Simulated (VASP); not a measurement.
All values below come from AM05 GGA, VASP's PBE PAW potentials (set 64) (plane waves; VASP 6.6.1).

The input files of a VASP run:

**INCAR**
```
SYSTEM = PbO2
PREC = Accurate
ENCUT = 520
EDIFF = 1E-7
NELM = 100
ALGO = Normal
LREAL = .FALSE.
LASPH = .TRUE.
ISMEAR = 0
SIGMA = 0.05
GGA = AM
LMAXMIX = 4
LWAVE = .FALSE.
LCHARG = .FALSE.
ISIF = 4
IBRION = 2
NSW = 30
EDIFFG = -0.01
```

File POSCAR:
```
PbO2
1
    4.9065256894     0.0000000000     0.0000000000
    0.0000000000     4.9065256894     0.0000000000
    0.0000000000     0.0000000000     3.3418562366
Pb O
2 4
Direct
  0.0000000000   0.0000000000   0.0000000000
  0.5000000000   0.5000000000   0.5000000000
  0.3077263562   0.3077263562   0.0000000000
  0.8077263562   0.1922736438   0.5000000000
  0.1922736438   0.8077263562   0.5000000000
  0.6922736438   0.6922736438   1.0000000000
```

KPOINTS:
```
K-points
0
G
 5 5 7
```

POTCAR, in this order: Pb_d O (PBE.64 set). Program: vasp_std.

Output

### OSZICAR
```
       N       E                     dE             d eps       ncg     rms          rms(c)
DAV:   1     0.687148216783E+03    0.68715E+03   -0.26514E+04  1488   0.207E+03
DAV:   2     0.560827552886E+02   -0.63107E+03   -0.60891E+03  1642   0.558E+02
DAV:   3    -0.336585338907E+02   -0.89741E+02   -0.88242E+02  1868   0.231E+02
DAV:   4    -0.374965329013E+02   -0.38380E+01   -0.38235E+01  1809   0.511E+01
DAV:   5    -0.376772225088E+02   -0.18069E+00   -0.18066E+00  2009   0.103E+01    0.131E+01
DAV:   6    -0.326166252580E+02    0.50606E+01   -0.21162E+01  2293   0.558E+01    0.423E+00
DAV:   7    -0.326480372787E+02   -0.31412E-01   -0.15489E+00  1629   0.930E+00    0.269E+00
DAV:   8    -0.326333694585E+02    0.14668E-01   -0.41898E-01  2341   0.714E+00    0.109E+00
DAV:   9    -0.326075876127E+02    0.25782E-01   -0.10585E-01  2390   0.446E+00    0.126E-01
DAV:  10    -0.326090277472E+02   -0.14401E-02   -0.95760E-03  1668   0.629E-01    0.107E-01
DAV:  11    -0.326090174031E+02    0.10344E-04   -0.42952E-04  2363   0.241E-01    0.357E-02
DAV:  12    -0.326090087273E+02    0.86757E-05   -0.57603E-05  2312   0.859E-02    0.127E-02
DAV:  13    -0.326090074714E+02    0.12559E-05   -0.20994E-05  2543   0.566E-02    0.392E-03
DAV:  14    -0.326090079559E+02   -0.48445E-06   -0.14603E-06  1763   0.105E-02    0.335E-03
DAV:  15    -0.326090083113E+02   -0.35547E-06   -0.45555E-07  1629   0.998E-03    0.715E-04
DAV:  16    -0.326090084258E+02   -0.11451E-06   -0.10666E-07  1041   0.268E-03    0.940E-05
DAV:  17    -0.326090084271E+02   -0.12706E-08   -0.37525E-08  1080   0.268E-03
   1 F= -.32609008E+02 E0= -.32608976E+02  d E =-.326090E+02
       N       E                     dE             d eps       ncg     rms          rms(c)
DAV:   1    -0.326386537602E+02   -0.29645E-01   -0.35320E+00  1488   0.137E+01    0.914E-01
DAV:   2    -0.326304059382E+02    0.82478E-02   -0.14957E-01  1921   0.355E+00    0.541E-01
DAV:   3    -0.326196262466E+02    0.10780E-01   -0.15102E-02  2161   0.163E+00    0.100E-01
DAV:   4    -0.326197622036E+02   -0.13596E-03   -0.37862E-03  2097   0.468E-01    0.433E-02
DAV:   5    -0.326197437879E+02    0.18416E-04   -0.20708E-04  1869   0.152E-01    0.993E-03
DAV:   6    -0.326197448452E+02   -0.10572E-05   -0.39999E-05  2144   0.668E-02    0.600E-03
DAV:   7    -0.326197452318E+02   -0.38664E-06   -0.24370E-06  2049   0.165E-02    0.290E-03
DAV:   8    -0.326197455424E+02   -0.31061E-06   -0.59728E-07  1546   0.593E-03    0.606E-04
DAV:   9    -0.326197455474E+02   -0.50068E-08   -0.56795E-08  1108   0.229E-03
   2 F= -.32619746E+02 E0= -.32619713E+02  d E =-.107371E-01
       N       E                     dE             d eps       ncg     rms          rms(c)
DAV:   1    -0.326222143268E+02   -0.24688E-02   -0.35001E-01  1502   0.433E+00    0.286E-01
DAV:   2    -0.326214290196E+02    0.78531E-03   -0.14834E-02  1921   0.113E+00    0.169E-01
DAV:   3    -0.326203660262E+02    0.10630E-02   -0.14951E-03  2177   0.508E-01    0.305E-02
DAV:   4    -0.326203808255E+02   -0.14799E-04   -0.36342E-04  2068   0.142E-01    0.134E-02
DAV:   5    -0.326203790504E+02    0.17751E-05   -0.18137E-05  1850   0.446E-02    0.282E-03
DAV:   6    -0.326203792194E+02   -0.16899E-06   -0.35561E-06  2059   0.176E-02    0.185E-03
DAV:   7    -0.326203792661E+02   -0.46701E-07   -0.15309E-07  1169   0.435E-03
   3 F= -.32620379E+02 E0= -.32620346E+02  d E =-.113708E-01
       N       E                     dE             d eps       ncg     rms          rms(c)
DAV:   1    -0.326233388682E+02   -0.29596E-02   -0.32243E-01  1496   0.420E+00    0.290E-01
DAV:   2    -0.326223316252E+02    0.10072E-02   -0.85017E-03  2357   0.951E-01    0.169E-01
DAV:   3    -0.326215872217E+02    0.74440E-03   -0.87137E-04  2265   0.372E-01    0.238E-02
DAV:   4    -0.326215898714E+02   -0.26497E-05   -0.15859E-04  2197   0.978E-02    0.814E-03
DAV:   5    -0.326215903445E+02   -0.47314E-06   -0.30058E-06  1935   0.174E-02    0.316E-03
DAV:   6    -0.326215905892E+02   -0.24466E-06   -0.60590E-07  1894   0.641E-03    0.100E-03
DAV:   7    -0.326215906115E+02   -0.22341E-07   -0.37974E-08   996   0.198E-03
   4 F= -.32621591E+02 E0= -.32621557E+02  d E =-.121135E-02
       N       E                     dE             d eps       ncg     rms          rms(c)
DAV:   1    -0.326228075545E+02   -0.12170E-02   -0.17665E-01  1496   0.311E+00    0.215E-01
DAV:   2    -0.326222552665E+02    0.55229E-03   -0.46573E-03  2349   0.704E-01    0.125E-01
DAV:   3    -0.326218477358E+02    0.40753E-03   -0.47672E-04  2272   0.275E-01    0.176E-02
DAV:   4    -0.326218491452E+02   -0.14094E-05   -0.86768E-05  2205   0.722E-02    0.602E-03
DAV:   5    -0.326218494067E+02   -0.26154E-06   -0.16469E-06  1975   0.131E-02    0.240E-03
DAV:   6    -0.326218495401E+02   -0.13338E-06   -0.30740E-07  1552   0.474E-03    0.710E-04
DAV:   7    -0.326218495511E+02   -0.11019E-07   -0.43053E-08   919   0.214E-03
   5 F= -.32621850E+02 E0= -.32621816E+02  d E =-.147028E-02
```

### OUTCAR
```
------------------------ aborting loop because EDIFF is reached ----------------------------------------
  FORCE on cell =-STRESS in cart. coord.  units (eV):
  Direction    XX          YY          ZZ          XY          YZ          ZX
  --------------------------------------------------------------------------------------
  Total        4.5566052      4.5566052      4.5707333      0.0000000      0.0000000      0.0000000
  in kB       90.7436138     90.7436138     91.0249701      0.0000000      0.0000000      0.0000000
  external PRESSURE =      90.8373993 kB  Pullay stress =       0.0000000 kB
  volume of cell :       80.45
      direct lattice vectors                 reciprocal lattice vectors
     4.869923220 -0.000000000  0.000000000     0.205342046 -0.000000000  0.000000000
     0.000000000  4.869923220  0.000000000     0.000000000  0.205342046  0.000000000
     0.000000000  0.000000000  3.392279977     0.000000000  0.000000000  0.294786989
 POSITION                                       TOTAL-FORCE (eV/Angst)
 -----------------------------------------------------------------------------------
      0.00000      0.00000      0.00000         0.000000     -0.000000      0.000000
      2.43496      2.43496      1.69614         0.000000     -0.000000      0.000000
      1.49517      1.49517      0.00000        -0.000359     -0.000359     -0.000000
      3.93013      0.93979      1.69614        -0.000359      0.000359      0.000000
      0.93979      3.93013      1.69614         0.000359     -0.000359     -0.000000
      3.37475      3.37475      0.00000         0.000359      0.000359      0.000000
 -----------------------------------------------------------------------------------
    total drift:                                0.000000      0.000000      0.000000
  FREE ENERGIE OF THE ION-ELECTRON SYSTEM (eV)
  ---------------------------------------------------
  free  energy   TOTEN  =       -32.6218495511 eV

  energy  without entropy=      -32.6217819693  energy(sigma->0) =      -32.62181576

 reached required accuracy - stopping structural energy minimisation
```
(Selected blocks of OUTCAR.)

File CONTCAR:
```
PbO2
   1.00000000000000
     4.8699232197606692   -0.0000000000000000    0.0000000000000000
     0.0000000000000000    4.8699232197606692    0.0000000000000000
     0.0000000000000000    0.0000000000000000    3.3922799770860181
  Pb              O
     2     4
Direct
     0.0000000000000000    0.0000000000000000    0.0000000000000000
     0.5000000000000000    0.5000000000000000    0.5000000000000000
     0.3070219013321988    0.3070219013321988    0.0000000000000000
     0.8070219013321988    0.1929780986678012    0.5000000000000000
     0.1929780986678012    0.8070219013321988    0.5000000000000000
     0.6929780986678012    0.6929780986678012    0.0000000000000000
```

OUTCAR:
```
 val. band max:        4.6614047420   @ k =   0.0000   0.0000   0.1429

 cond. band min:       4.8072456445   @ k =   0.0000   0.0000   0.0000


 Fermi energy:         4.7424108756

 k-point     1 :       0.0000    0.0000    0.0000
  band No.  band energies     occupation
      1     -13.7819      2.00000
      2     -13.6121      2.00000
      3     -11.7688      2.00000
      4     -11.7688      2.00000
      5     -10.8616      2.00000
      6     -10.6049      2.00000
      7     -10.5611      2.00000
      8     -10.5611      2.00000
      9     -10.3650      2.00000
     10     -10.2060      2.00000
     11     -10.1757      2.00000
     12     -10.1430      2.00000
     13     -10.1430      2.00000
     14      -7.7950      2.00000
     15      -3.5156      2.00000
     16       1.0852      2.00000
     17       1.2850      2.00000
     18       1.2850      2.00000
     19       2.5361      2.00000
     20       2.8740      2.00000
     21       3.3121      2.00000
     22       4.0924      2.00000
     23       4.0924      2.00000
     24       4.1470      2.00000
     25       4.1470      2.00000
     26       4.1523      2.00000
     27       4.8072      0.06668
     28       9.3110      0.00000
     29      10.6708      0.00000
     30      10.6708      0.00000
     31      14.6184      0.00000

 k-point     2 :       0.2000    0.0000    0.0000
  band No.  band energies     occupation
      1     -13.6612      2.00000
      2     -13.5369      2.00000
      3     -12.1739      2.00000
      4     -12.0366      2.00000
      5     -10.5541      2.00000
      6     -10.5535      2.00000
      7     -10.5223      2.00000
      8     -10.4626      2.00000
      9     -10.3419      2.00000
     10     -10.1906      2.00000
     11     -10.1528      2.00000
     12     -10.1521      2.00000
     13     -10.0735      2.00000
     14      -7.9637      2.00000
     15      -3.2727      2.00000
     16       0.3340      2.00000
     17       1.2458      2.00000
...
```

Unless said otherwise, spin-orbit coupling is left out, though it shifts the bands of the heavy elements here.

The compound is PbO2 in the rutile structure. This cell is one point of a volume scan, at 0.94 of the reference volume. Symmetry was kept, so distortions that lower it aren't found.
